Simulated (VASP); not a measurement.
Method: PBE GGA, VASP's PBE PAW potentials (set 64) (plane waves; VASP 6.6.1).

VASP input:

**POSCAR**
```
PbSe(110) slab
1
    4.3957080720     0.0000000000     0.0000000000
    0.0000000000     6.2164692546    -0.0000000000
   -0.0000000000    -0.0000000000    28.4235674516
Pb Se
6 6
Direct
  0.0000000000   0.0000000000   0.3066870000
  0.5000000000   0.5000000000   0.3840120000
  0.0000000000   0.0000000000   0.4613370000
  0.5000000000   0.5000000000   0.5386630000
  0.0000000000   0.0000000000   0.6159880000
  0.5000000000   0.5000000000   0.6933130000
  0.5000000000   0.0000000000   0.3840120000
  0.0000000000   0.5000000000   0.3066870000
  0.5000000000   0.0000000000   0.5386630000
  0.0000000000   0.5000000000   0.4613370000
  0.5000000000   0.0000000000   0.6933130000
  0.0000000000   0.5000000000   0.6159880000
```

INCAR:
```
SYSTEM  =  PbSe(110) slab
PREC  =  Normal; ENCUT  =  400; LREAL  =  .FALSE.
LASPH  =  .TRUE.
EDIFF  =  1E-5; NELM  =  100; NELMIN  =  4
ALGO  =  Normal; LMAXMIX  =  4
ISMEAR  =  0; SIGMA  =  0.05
GGA  =  PE
IBRION  =  2; NSW  =  50; ISIF  =  2
EDIFFG  =  -0.03
LWAVE  =  .TRUE.; LCHARG  =  .FALSE.
DIPOL  =  0.5 0.5 0.5
LDIPOL  =  .TRUE.; IDIPOL  =  3
```

KPOINTS:
```
Regular mesh
0
gamma
5 4 1
0 0 0
```

POTCAR, in this order: Pb_d Se (PBE.64 set). Program: vasp_std.

Task: What does the run give for the energy per atom (σ→0)?

Result: 
- energy per atom (σ→0) = -4.019 eV/atom

### OSZICAR
```
...
  16 F= -.48227069E+02 E0= -.48227069E+02  d E =-.937783E-03
       N       E                     dE             d eps       ncg     rms          rms(c)
DAV:   1    -0.482242045462E+02    0.28665E-02   -0.11641E+00  1320   0.297E+00    0.211E-01
DAV:   2    -0.482278403193E+02   -0.36358E-02   -0.39463E-02  1840   0.894E-01    0.739E-02
DAV:   3    -0.482277699918E+02    0.70328E-04   -0.60406E-04  1728   0.113E-01    0.586E-02
DAV:   4    -0.482277484725E+02    0.21519E-04   -0.10065E-04  1424   0.423E-02    0.325E-02
DAV:   5    -0.482277461956E+02    0.22769E-05   -0.29662E-05  1256   0.277E-02
  17 F= -.48227746E+02 E0= -.48227746E+02  d E =-.161481E-02
```

The cell is a thin slab with vacuum, built from PbSe (rock salt): (110) face.
